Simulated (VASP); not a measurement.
# NbAs2 under strain, part 3 of 4

Aim: follow the pressure of NbAs2 through compression, expansion and shear. All runs use LDA. Left out of this account: 1 further run (self-consistent run: a reference on another mesh). The start is a cell from a database of measured crystal structures.

VASP 6.6.1; LDA; plane waves and PAW (Nb_sv, As).

Still holding for the runs below: Spin-orbit coupling is off here; it would split degenerate levels.

So far, pressure (GPa): step 2 (bands, cell as listed) -4.92; step 3 (cell volume +4.0 %) -9.75; step 4 (cell volume +8.0 %) -13.6.

The database entry behind the starting cell differs from later determinations by our own check (b about 0.4 % long), so it need not match the best structure at ambient conditions.

### Step 5. Bands, sheared, principal strains -2.8, -0.2, +3.1 %

The cell is sheared at fixed volume, which lowers its symmetry.

Input file INCAR:

```
SYSTEM = NbAs2
PREC = Accurate
ENCUT = 400
EDIFF = 1E-06
NELM = 100
ISMEAR = -1
SIGMA = 0.05
LREAL = .FALSE.
ALGO = Normal
GGA = CA
NBANDS = 39
LASPH = .TRUE.
LORBIT = 11
LWAVE = .FALSE.
LCHARG = .FALSE.
KPAR = 4
```

Input file POSCAR:

```
NbAs2
1.0
    0.0288140000     -3.3077320000      0.0222190000
   -4.7317740000      1.6936080000     -0.0810910000
   -0.9750480000      1.7055510000     -6.9513630000
Nb As
2 4
Direct
    0.8426000000      0.8817000000      0.8035000000
    0.1574000000      0.1183000000      0.1965000000
    0.5941000000      0.2966000000      0.8916000000
    0.4059000000      0.7034000000      0.1084000000
    0.1400000000      0.7520000000      0.5280000000
    0.8600000000      0.2480000000      0.4720000000
```

Input file KPOINTS:

```
Automatic mesh
0
Gamma
10 10 10
0 0 0
```

Input file KPOINTS_OPT:

```
Line mode
16
Line-mode
Reciprocal
  0.00000000   0.50000000   0.00000000 X
  0.00000000   0.00000000   0.00000000 GAMMA

  0.00000000   0.00000000   0.00000000 GAMMA
  0.00000000   0.00000000   0.50000000 Y

  0.00000000   0.50000000   0.50000000 L
  0.00000000   0.00000000   0.00000000 GAMMA

  0.00000000   0.00000000   0.00000000 GAMMA
  0.50000000  -0.50000000  -0.50000000 Z

  0.50000000   0.00000000  -0.50000000 N
  0.00000000   0.00000000   0.00000000 GAMMA

  0.00000000   0.00000000   0.00000000 GAMMA
  0.50000000  -0.50000000   0.00000000 M

  0.50000000   0.00000000   0.00000000 R
  0.00000000   0.00000000   0.00000000 GAMMA
```

PAW data sets: Nb_sv and As (LDA family, release 64).

Launch:

```console
> mpirun -np 4 vasp_std
```

Log:

```text
[... set-up lines as in an earlier step ...]
 entering main loop
       N       E                     dE             d eps       ncg     rms          rms(c)
DAV:   1     0.331265171542E+03    0.33127E+03   -0.19113E+04 39696   0.918E+02
DAV:   2    -0.203361626308E+02   -0.35160E+03   -0.33393E+03 53140   0.347E+02
DAV:   3    -0.470976682975E+02   -0.26762E+02   -0.26223E+02 63664   0.741E+01
DAV:   4    -0.494288461088E+02   -0.23312E+01   -0.23079E+01 65136   0.176E+01
DAV:   5    -0.494727728353E+02   -0.43927E-01   -0.43917E-01 58214   0.254E+00    0.116E+01
DAV:   6    -0.478983391472E+02    0.15744E+01   -0.45284E+00 61784   0.143E+01    0.423E+00
DAV:   7    -0.476229565631E+02    0.27538E+00   -0.79545E-01 59980   0.584E+00    0.296E+00
DAV:   8    -0.475640268886E+02    0.58930E-01   -0.13723E-01 55397   0.222E+00    0.616E-01
DAV:   9    -0.475623422815E+02    0.16846E-02   -0.17981E-02 54060   0.609E-01    0.284E-01
DAV:  10    -0.475619734350E+02    0.36885E-03   -0.22867E-03 60015   0.298E-01    0.871E-02
DAV:  11    -0.475619807289E+02   -0.72939E-05   -0.25704E-04 55593   0.897E-02    0.284E-02
DAV:  12    -0.475619774536E+02    0.32753E-05   -0.21748E-05 49392   0.235E-02    0.870E-03
DAV:  13    -0.475619775030E+02   -0.49400E-07   -0.25813E-06 39934   0.975E-03
   1 F= -.47561978E+02 E0= -.47558461E+02  d E =-.703365E-02
 Start KPOINTS_OPT (optional k-point list driver)
k-point batch [1-112\112]
       N       E                     dE             ncg
DAV:   1     0.375083113399E+05   -0.58776E+05     8952
DAV:   2    -0.245122907924E+04   -0.39960E+05    11762
DAV:   3    -0.556777972359E+04   -0.31166E+04    13912
DAV:   4    -0.585433140034E+04   -0.28655E+03    14341
DAV:   5    -0.586022449558E+04   -0.58931E+01    12495
DAV:   6    -0.586032270170E+04   -0.98206E-01    12937
DAV:   7    -0.586032529330E+04   -0.25916E-02    12424
DAV:   8    -0.586032540778E+04   -0.11448E-03    12063
DAV:   9    -0.586032540945E+04   -0.16746E-05     7412
DAV:  10    -0.586032541000E+04   -0.54934E-06     6907
```

The job ended after 4.4 min (4 MPI ranks of Intel Xeon Platinum 8488C (Sapphire Rapids), shared host; peak memory 6.7 GiB).

From OUTCAR (step 5):

```text
   k-points           NKPTS =    504   k-points in BZ     NKDIM =    504   number of bands    NBANDS=     39

   ENCUT  =  400.0 eV  29.40 Ry    5.42 a.u.   5.39  8.20 11.78*2*pi/ulx,y,z

   NELECT =      46.0000    total number of electrons

 E-fermi :   8.3283

 k-point     1 :       0.0000    0.0000    0.0000
  band No.  band energies     occupation
    ...
     19       6.6590      2.00000
     20       6.8578      2.00000
     21       6.9172      2.00000
     22       7.6655      2.00000
     23       7.9013      1.99961
     24       9.1711      0.00000
     25       9.6192      0.00000
     26      10.4713      0.00000
     27      10.7327      0.00000
     28      11.0242      0.00000
    ...

  Total       -4.1792195     -1.1116124     -5.5179766      1.2272466      1.2539577     -1.5856848
  in kB      -61.9645098    -16.4816708    -81.8140126     18.1961578     18.5921974    -23.5106541
  external PRESSURE =     -53.4200644 kB  Pullay stress =       0.0000000 kB

 POSITION                                       TOTAL-FORCE (eV/Angst)
 -----------------------------------------------------------------------------------
     -4.93118      0.07657     -5.63820        -0.050439      0.031405     -0.012606
     -0.74683      0.01486     -1.37204         0.050439     -0.031405      0.012606
     -2.25568      0.05787     -6.20869         0.034575     -0.025107     -0.166161
     -3.42233      0.03356     -0.80155        -0.034575      0.025107      0.166161
     -4.06909      1.71104     -3.72819        -0.231716      0.096075     -0.179876
     -1.60892     -1.61961     -3.28205         0.231716     -0.096075      0.179876
 -----------------------------------------------------------------------------------
    total drift:                                0.000000     -0.000000      0.000000

  FREE ENERGIE OF THE ION-ELECTRON SYSTEM (eV)
  ---------------------------------------------------
  free  energy   TOTEN  =       -47.5619775030 eV

  energy  without entropy=      -47.5549438553  energy(sigma->0) =      -47.55846068

[... 1 part as in an earlier step ...]

[... 14 further parts left out ...]
```

The path and its labels are those of the sheared lattice, so a letter need not mean the same point as in the unstrained cell.

This step gave:

| Quantity | Value |
| --- | --- |
| irreducible k-points | 504 |
| symmetry operations | 2 |
| free energy (TOTEN) | -47.56 eV |
| energy at zero smearing | -47.56 eV |
| Fermi energy | 8.328 eV |
| pressure | -5.342 GPa |

The electronic bands at the labelled points (eV, zero at the Fermi level; # counts the bands kept):

```
          point     #9    #10    #11    #12   #13   #14   #15   #16
              X  -1.27  -1.04  -1.01   0.25  0.61  0.93  0.95  2.20
0.47 of the way  -1.44  -1.38  -0.84  -0.40  0.86  1.17  1.43  2.43
              Γ  -1.47  -1.41  -0.66  -0.43  0.84  1.29  2.14  2.40
0.53 of the way  -1.35  -1.25  -0.87  -0.57  0.91  1.61  1.84  2.29
              Y  -1.53  -1.43  -0.90   0.01  0.26  2.04  2.10  2.13
      jump to L  -1.07  -0.48  -0.47  -0.02  0.60  0.79  1.60  2.05
0.53 of the way  -1.58  -1.05  -0.81  -0.74  1.00  1.31  1.62  1.91
              Γ  -1.47  -1.41  -0.66  -0.43  0.84  1.29  2.14  2.40
0.53 of the way  -2.24  -1.82  -1.65  -0.92  0.89  1.18  1.62  2.21
              Z  -2.37  -2.04  -1.55  -1.23  1.20  1.60  2.00  2.40
      jump to N  -1.92  -1.81  -1.72  -0.74  0.24  1.17  1.78  2.59
0.47 of the way  -2.23  -1.86  -1.51  -1.08  0.64  0.96  1.73  2.13
              Γ  -1.47  -1.41  -0.66  -0.43  0.84  1.29  2.14  2.40
0.47 of the way  -2.12  -1.75  -1.40  -1.04  0.72  0.90  1.74  2.16
              M  -1.92  -1.87  -1.51  -0.90  0.29  1.08  1.75  2.45
      jump to R  -2.46  -2.03  -1.49  -1.10  1.24  1.70  2.09  2.46
0.47 of the way  -2.23  -1.90  -1.65  -0.90  0.81  1.19  1.73  2.17
              Γ  -1.47  -1.41  -0.66  -0.43  0.84  1.29  2.14  2.40
```

Of the projections kept (Nb, As), the largest for each band there; the rest of the weight can lie on other orbitals:

```
point       #9      #10      #11      #12      #13      #14      #15      #16
    X  As 0.55  Nb 0.52  Nb 0.59  Nb 0.75  Nb 0.87  As 0.54  As 0.66  Nb 0.52
    Γ  Nb 0.63  Nb 0.66  Nb 0.55  As 0.61  Nb 0.93  Nb 0.74  As 0.84  As 0.67
    Y  Nb 0.75  Nb 0.57  As 0.64  Nb 0.59  Nb 0.68  Nb 0.73  Nb 0.67  Nb 0.60
    L  Nb 0.68  As 0.91  Nb 0.65  Nb 0.73  Nb 0.82  Nb 0.95  As 0.97  Nb 0.67
    Γ  Nb 0.63  Nb 0.66  Nb 0.55  As 0.61  Nb 0.93  Nb 0.74  As 0.84  As 0.67
    Z  Nb 0.50  Nb 0.58  Nb 0.67  As 0.51  Nb 0.69  As 0.71  Nb 0.71  Nb 0.62
```

Force by atom:

```
atom  x (eV/Å)  y (eV/Å)  z (eV/Å)   size
 Nb1    -0.050     0.031    -0.013  0.061
 Nb2     0.050    -0.031     0.013  0.061
 As3     0.035    -0.025    -0.166  0.172
 As4    -0.035     0.025     0.166  0.172
 As5    -0.232     0.096    -0.180  0.309
 As6     0.232    -0.096     0.180  0.309
```

 The pressure is -5.34 GPa, and the symmetry operations fall from 4 to 2.

### Step 6. Bands, volume times 0.96

The cell is compressed evenly, with fractional positions held.

INCAR is that of step 5.

Edit POSCAR of step 5 so:

```diff
@@ -2,5 +2,5 @@
 1.0
-    0.0288140000     -3.3077320000      0.0222190000
-   -4.7317740000      1.6936080000     -0.0810910000
-   -0.9750480000      1.7055510000     -6.9513630000
+    0.0000000000     -3.3501024818      0.0000000000
+   -4.6206949425      1.6750512409      0.0000000000
+   -0.8415407096      1.6750512409     -6.7014476188
 Nb As
```

KPOINTS is that of step 5.

KPOINTS_OPT is that of step 5.

Launch:

```console
> mpirun -np 4 vasp_std
```

Log:

```text
[... set-up lines as in an earlier step ...]
 entering main loop
       N       E                     dE             d eps       ncg     rms          rms(c)
DAV:   1     0.336806326720E+03    0.33681E+03   -0.19095E+04 22132   0.922E+02
DAV:   2    -0.201252016086E+02   -0.35693E+03   -0.33863E+03 29640   0.351E+02
DAV:   3    -0.470733437061E+02   -0.26948E+02   -0.26418E+02 35984   0.749E+01
DAV:   4    -0.493937641404E+02   -0.23204E+01   -0.22984E+01 36223   0.174E+01
DAV:   5    -0.494403966566E+02   -0.46633E-01   -0.46621E-01 32918   0.265E+00    0.123E+01
DAV:   6    -0.479680273723E+02    0.14724E+01   -0.38225E+00 34544   0.135E+01    0.447E+00
DAV:   7    -0.477566907650E+02    0.21134E+00   -0.64967E-01 33338   0.512E+00    0.307E+00
DAV:   8    -0.477046658143E+02    0.52025E-01   -0.11729E-01 31473   0.212E+00    0.573E-01
DAV:   9    -0.477035738860E+02    0.10919E-02   -0.15564E-02 29602   0.574E-01    0.279E-01
DAV:  10    -0.477033091268E+02    0.26476E-03   -0.21126E-03 34931   0.285E-01    0.863E-02
DAV:  11    -0.477033116977E+02   -0.25709E-05   -0.19815E-04 30531   0.801E-02    0.243E-02
DAV:  12    -0.477033093197E+02    0.23780E-05   -0.19128E-05 28191   0.236E-02    0.700E-03
DAV:  13    -0.477033091704E+02    0.14939E-06   -0.21386E-06 21905   0.897E-03
   1 F= -.47703309E+02 E0= -.47700732E+02  d E =-.515360E-02
 Start KPOINTS_OPT (optional k-point list driver)
k-point batch [1-112\112]
       N       E                     dE             ncg
DAV:   1     0.194030093816E+05   -0.56257E+05     8872
DAV:   2    -0.211286661426E+05   -0.40532E+05    11651
DAV:   3    -0.243002237328E+05   -0.31716E+04    14304
DAV:   4    -0.245655943698E+05   -0.26537E+03    14229
DAV:   5    -0.245719288536E+05   -0.63345E+01    12696
DAV:   6    -0.245720331930E+05   -0.10434E+00    12847
DAV:   7    -0.245720358064E+05   -0.26134E-02    12330
DAV:   8    -0.245720359214E+05   -0.11506E-03    12394
DAV:   9    -0.245720359230E+05   -0.15717E-05     7161
DAV:  10    -0.245720359235E+05   -0.52989E-06     6884
```

Wall time 2.4 min (4 MPI ranks); peak memory 3.9 GiB; 7.8 min of CPU time.

From OUTCAR (step 6):

```text
   ENCUT  =  400.0 eV  29.40 Ry    5.42 a.u.   5.46  8.02 11.35*2*pi/ulx,y,z

   NELECT =      46.0000    total number of electrons

 E-fermi :   8.7116

 k-point     1 :       0.0000    0.0000    0.0000
  band No.  band energies     occupation
    ...
     19       6.8575      2.00000
     20       6.8683      2.00000
     21       7.5590      2.00000
     22       7.8165      2.00000
     23       8.5618      1.90462
     24       9.5033      0.00000
     25       9.9861      0.00000
     26      10.7323      0.00000
     27      11.6433      0.00000
     28      11.8625      0.00000
    ...

  Total        1.2500955      0.0994823      0.8416677      0.0000000      0.0000000     -0.0490325
  in kB       19.3072202      1.5364641     12.9992186      0.0000000      0.0000000     -0.7572874
  external PRESSURE =      11.2809676 kB  Pullay stress =       0.0000000 kB

 POSITION                                       TOTAL-FORCE (eV/Angst)
 -----------------------------------------------------------------------------------
     -4.75024      0.00000     -5.38461         0.037254      0.000000     -0.107538
     -0.71199     -0.00000     -1.31683        -0.037254     -0.000000      0.107538
     -2.12082      0.00000     -5.97501        -0.074397      0.000000      0.023492
     -3.34142     -0.00000     -0.72644         0.074397     -0.000000     -0.023492
     -3.91910      1.67505     -3.53836        -0.136630     -0.000000     -0.061150
     -1.54314     -1.67505     -3.16308         0.136630      0.000000      0.061150
 -----------------------------------------------------------------------------------
    total drift:                                0.000000     -0.000000      0.000000

  FREE ENERGIE OF THE ION-ELECTRON SYSTEM (eV)
  ---------------------------------------------------
  free  energy   TOTEN  =       -47.7033091704 eV

  energy  without entropy=      -47.6981555721  energy(sigma->0) =      -47.70073237

[... 3 parts as in an earlier step ...]

[... 13 further parts left out ...]
```

Numbers from this step:

* irreducible k-points: 282
* symmetry operations: 4
* free energy (TOTEN): -47.70 eV
* energy at zero smearing: -47.70 eV
* Fermi energy: 8.712 eV
* pressure: 1.128 GPa

Electronic bands along the path, in eV, zero at the Fermi level; # counts the bands kept:

```
          point     #9    #10    #11    #12   #13   #14   #15   #16
              X  -0.97  -0.77  -0.73   0.09  0.53  1.29  1.41  2.08
0.47 of the way  -1.63  -1.05  -0.63  -0.57  0.83  1.45  1.89  2.35
              Γ  -1.84  -1.15  -0.90  -0.15  0.79  1.27  2.02  2.93
0.53 of the way  -1.68  -0.88  -0.85  -0.66  0.85  1.64  1.73  2.83
              Y  -1.82  -1.34  -0.58  -0.23  0.06  2.17  2.30  2.31
      jump to L  -0.96  -0.84  -0.23  -0.12  0.54  0.75  1.98  2.38
0.53 of the way  -1.39  -1.30  -1.05  -0.54  1.00  1.59  1.83  1.84
              Γ  -1.84  -1.15  -0.90  -0.15  0.79  1.27  2.02  2.93
0.53 of the way  -2.16  -1.73  -1.63  -0.78  0.97  1.39  2.09  2.47
              Z  -2.26  -1.95  -1.50  -1.06  1.54  2.10  2.35  2.66
      jump to N  -1.86  -1.83  -1.38  -0.74  0.52  1.33  2.03  2.66
0.47 of the way  -2.24  -1.79  -1.41  -1.01  0.84  1.17  2.10  2.40
              Γ  -1.84  -1.15  -0.90  -0.15  0.79  1.27  2.02  2.93
0.53 of the way  -2.24  -1.79  -1.41  -1.01  0.84  1.17  2.10  2.40
              M  -1.86  -1.83  -1.38  -0.74  0.52  1.33  2.03  2.66
      jump to R  -2.26  -1.95  -1.50  -1.06  1.54  2.10  2.35  2.66
0.47 of the way  -2.16  -1.73  -1.63  -0.78  0.97  1.39  2.09  2.47
              Γ  -1.84  -1.15  -0.90  -0.15  0.79  1.27  2.02  2.93
```

Of the projections kept (Nb, As), the largest for each band there; the rest of the weight can lie on other orbitals:

```
point       #9      #10      #11      #12      #13      #14      #15      #16
    X  Nb 0.67  As 0.71  Nb 0.53  Nb 0.72  Nb 0.84  As 0.57  As 0.66  Nb 0.56
    Γ  Nb 0.56  Nb 0.60  Nb 0.52  As 0.59  Nb 0.91  Nb 0.70  As 0.84  Nb 0.55
    Y  Nb 0.54  Nb 0.65  As 0.66  Nb 0.55  Nb 0.62  Nb 0.63  Nb 0.69  Nb 0.71
    L  Nb 0.69  As 0.90  Nb 0.70  Nb 0.66  Nb 0.78  Nb 0.94  As 0.95  As 0.59
    Γ  Nb 0.56  Nb 0.60  Nb 0.52  As 0.59  Nb 0.91  Nb 0.70  As 0.84  Nb 0.55
    Z  Nb 0.59  Nb 0.58  Nb 0.63  As 0.51  Nb 0.72  As 0.72  Nb 0.71  Nb 0.75
```

Force by atom:

```
atom  x (eV/Å)  y (eV/Å)  z (eV/Å)   size
 Nb1     0.037     0.000    -0.108  0.114
 Nb2    -0.037     0.000     0.108  0.114
 As3    -0.074     0.000     0.023  0.078
 As4     0.074     0.000    -0.023  0.078
 As5    -0.137     0.000    -0.061  0.150
 As6     0.137     0.000     0.061  0.150
```

 The pressure is 1.13 GPa.

Between step 2 and this run (cell volume -4.0 %) the value for the pressure moves from -4.92 GPa to 1.13 GPa.

(Continued in part 4 of 4.)

[Lines on the potential files, build, host, timing and source positions are cut from VASP's logs without a mark.]

[Logs are printed without paths, hosts, clocks, repeated set-up lines and the standing remarks that a program may print on its own settings, such as how far it seeks lower states.]

[Hosts, paths, dates, database ids (printed as entryN), source tags and the programs' standing remarks are cut or masked in the printed files.]

[A measured line is paired with the nearest computed mode of its activity, which favours agreement.]

[In band tables of VASP the shares of atoms and orbitals are scaled to a sum of 1 inside the atoms' spheres.]
